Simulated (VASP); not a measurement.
These are PBE GGA, VASP's PBE PAW potentials (set 64) (plane waves; VASP 6.6.1) values and carry that method's errors.

The input files of a VASP run:

INCAR:
```
ALGO = Normal
DIPOL = 0.5 0.5 0.5
EDIFF = 1E-6
ENCUT = 400
GGA = PE
IDIPOL = 3
ISMEAR = 1
LASPH = .TRUE.
LCHARG = .FALSE.
LDIPOL = .TRUE.
LMAXMIX = 4
LORBIT = 11
LREAL = Auto
LVHAR = .TRUE.
LWAVE = .FALSE.
NELM = 100
NELMIN = 4
PREC = Normal
SIGMA = 0.1
SYSTEM = Rh(211) slab
```

File POSCAR:
```
Rh(211) slab
1
    6.6333449824     0.0000000000     0.0000000000
    0.0000000000     2.7080520107     0.0000000000
    0.0000000000     0.0000000000    30.7524318909
Rh
20
Direct
  0.3362872772   0.7500000000   0.2611058677
  0.6640332741   0.2500000000   0.2849360356
  0.9973683983   0.7500000000   0.3083553489
  0.3327615614   0.2500000000   0.3336462710
  0.6699328694   0.7500000000   0.3599437604
  0.0013082437   0.2500000000   0.3851983178
  0.3319845602   0.7500000000   0.4104393801
  0.6663436421   0.2500000000   0.4358688478
  0.9995685359   0.7500000000   0.4616133431
  0.3325734358   0.2500000000   0.4875083271
  0.6674265642   0.7500000000   0.5124916729
  0.0004314641   0.2500000000   0.5383866569
  0.3336563579   0.7500000000   0.5641311522
  0.6680154398   0.2500000000   0.5895606199
  0.9986917563   0.7500000000   0.6148016822
  0.3300671306   0.2500000000   0.6400562396
  0.6672384386   0.7500000000   0.6663537290
  0.0026316017   0.2500000000   0.6916446511
  0.3359667259   0.7500000000   0.7150639644
  0.6637127228   0.2500000000   0.7388941323
```

File KPOINTS:
```
kpoints
0
gamma
4 10 1
0 0 0
```

POTCAR, in this order: Rh_pv (PBE.64 set). Program: vasp_std. Read from the step before: WAVECAR.

The resulting files:

### OUTCAR
```
 ion  position               nearest neighbor table
   1  0.336  0.750  0.261-   4 2.61   4 2.61   2 2.66   2 2.66   3 2.68
   2  0.664  0.250  0.285-   4 2.66   1 2.66   1 2.66   5 2.68   5 2.68   3 2.69   3 2.69
   3  0.997  0.750  0.308-   1 2.68   5 2.69   2 2.69   2 2.69   4 2.72   4 2.72   6 2.72   6 2.72
  LATTYP: Found a simple orthorhombic cell.
 ALAT       =     2.7080520107
 B/A-ratio  =     2.4494895062
 C/A-ratio  =    11.3559236563
 Subroutine PRICEL returns:
 Original cell was already a primitive cell.
 Subroutine GETGRP returns: Found  4 space group operations
The static configuration has the point symmetry S_2 .
 The point group associated with its full space group is C_2h.
The dynamic configuration has the point symmetry S_2 .
 Subroutine INISYM returns: Found  4 space group operations
 Subroutine IBZKPT returns following result:
 Found     18 irreducible k-points:

 Following reciprocal coordinates:
            Coordinates               Weight
  0.000000  0.000000  0.000000      1.000000
  0.250000  0.000000  0.000000      2.000000
  0.500000  0.000000  0.000000      1.000000
  0.000000  0.100000  0.000000      2.000000
  0.250000  0.100000  0.000000      4.000000
...
```

### OSZICAR
```
       N       E                     dE             d eps       ncg     rms          rms(c)
DAV:   1    -0.139959038203E+03   -0.13996E+03   -0.37280E-02  8352   0.111E+00    0.187E+00
DAV:   2    -0.147332384116E+03   -0.73733E+01   -0.79975E+00  8252   0.172E+01    0.314E+01
DAV:   3    -0.139911006089E+03    0.74214E+01   -0.67068E+00  8288   0.107E+01    0.107E+00
DAV:   4    -0.139932879628E+03   -0.21874E-01   -0.11821E-01  6836   0.166E+00    0.107E+00
DAV:   5    -0.139924421638E+03    0.84580E-02   -0.24511E-02  7012   0.116E+00    0.356E-01
DAV:   6    -0.139924150935E+03    0.27070E-03   -0.41963E-03  6856   0.420E-01    0.250E-01
DAV:   7    -0.139923814565E+03    0.33637E-03   -0.98376E-04  6800   0.244E-01    0.166E-01
DAV:   8    -0.139923681488E+03    0.13308E-03   -0.27064E-04  6868   0.118E-01    0.113E-01
DAV:   9    -0.139923603633E+03    0.77854E-04   -0.14893E-04  6948   0.847E-02    0.579E-02
DAV:  10    -0.139923587766E+03    0.15868E-04   -0.51459E-05  6900   0.457E-02    0.364E-02
DAV:  11    -0.139923592061E+03   -0.42954E-05   -0.17155E-05  6624   0.259E-02    0.281E-02
DAV:  12    -0.139923591319E+03    0.74255E-06   -0.13698E-05  6468   0.295E-02    0.186E-02
DAV:  13    -0.139923590668E+03    0.65096E-06   -0.53084E-06  5652   0.134E-02
   1 F= -.13992359E+03 E0= -.13992493E+03  d E =0.400923E-02
```

### OUTCAR
```
------------------------ aborting loop because EDIFF is reached ----------------------------------------
  FORCE on cell =-STRESS in cart. coord.  units (eV):
  Direction    XX          YY          ZZ          XY          YZ          ZX
  --------------------------------------------------------------------------------------
  Total       -8.2434775     -9.8280422     -5.3802045      0.0000000      0.0000000     -0.1094883
  in kB      -23.9084812    -28.5041794    -15.6041570      0.0000000      0.0000000     -0.3175478
  external PRESSURE =     -22.6722726 kB  Pullay stress =       0.0000000 kB
  volume of cell :      552.42
      direct lattice vectors                 reciprocal lattice vectors
     6.633344982  0.000000000  0.000000000     0.150753504  0.000000000  0.000000000
     0.000000000  2.708052011  0.000000000     0.000000000  0.369269126  0.000000000
     0.000000000  0.000000000 30.752431891     0.000000000  0.000000000  0.032517754
 POSITION                                       TOTAL-FORCE (eV/Angst)
 -----------------------------------------------------------------------------------
      2.23071      2.03104      8.02964         0.057125      0.000000      0.035480
      4.40476      0.67701      8.76248         0.122462     -0.000000      0.038055
      6.61589      2.03104      9.48268        -0.091646     -0.000000     -0.154112
      2.20732      0.67701     10.26043        -0.092832     -0.000000      0.375328
      4.44390      2.03104     11.06915        -0.045778     -0.000000      0.160256
      0.00868      0.67701     11.84579         0.038967      0.000000     -0.115571
      2.20217      2.03104     12.62201         0.028200     -0.000000     -0.098706
      4.42009      0.67701     13.40403        -0.068926     -0.000000     -0.048773
      6.63048      2.03104     14.19573         0.011669     -0.000000     -0.035400
      2.20607      0.67701     14.99207         0.028411      0.000000     -0.003393
      4.42727      2.03104     15.76037        -0.028411     -0.000000      0.003393
      0.00286      0.67701     16.55670        -0.011669      0.000000      0.035400
      2.21326      2.03104     17.34840         0.068926     -0.000000      0.048773
      4.43118      0.67701     18.13042        -0.028200     -0.000000      0.098706
      6.62467      2.03104     18.90665        -0.038967     -0.000000      0.115571
      2.18945      0.67701     19.68329         0.045778     -0.000000     -0.160256
      4.42602      2.03104     20.49200         0.092832     -0.000000     -0.375328
      0.01746      0.67701     21.26976         0.091646     -0.000000      0.154112
      2.22858      2.03104     21.98996        -0.122462     -0.000000     -0.038055
      4.40264      0.67701     22.72279        -0.057125     -0.000000     -0.035480
 -----------------------------------------------------------------------------------
    total drift:                                0.000000     -0.000000     -0.000000
  FREE ENERGIE OF THE ION-ELECTRON SYSTEM (eV)
  ---------------------------------------------------
  free  energy   TOTEN  =      -139.9235906676 eV

  energy  without entropy=     -139.9275998997  energy(sigma->0) =     -139.92492708

 total charge

# of ion       s       p       d       tot
------------------------------------------
    1        0.379   6.161   7.148  13.687
    2        0.396   6.221   7.073  13.691
    3        0.394   6.239   7.057  13.691
    4        0.406   6.294   7.056  13.756
    5        0.402   6.287   7.060  13.748
    6        0.401   6.287   7.052  13.740
    7        0.402   6.282   7.061  13.745
    8        0.403   6.285   7.056  13.744
    9        0.403   6.286   7.051  13.740
   10        0.401   6.283   7.055  13.739
   11        0.401   6.283   7.055  13.739
   12        0.403   6.286   7.051  13.740
   13        0.403   6.285   7.056  13.744
   14        0.402   6.282   7.061  13.745
   15        0.401   6.287   7.052  13.740
   16        0.402   6.287   7.060  13.748
   17        0.406   6.294   7.056  13.756
   18        0.394   6.239   7.057  13.691
   19        0.396   6.221   7.073  13.691
   20        0.379   6.161   7.148  13.687
--------------------------------------------------
tot          7.975 125.250 141.337 274.562
```
(Selected blocks of OUTCAR.)

The run did not end as a converged relaxation.

The cell is a thin slab with vacuum, built from Rh (fcc): (211) face.
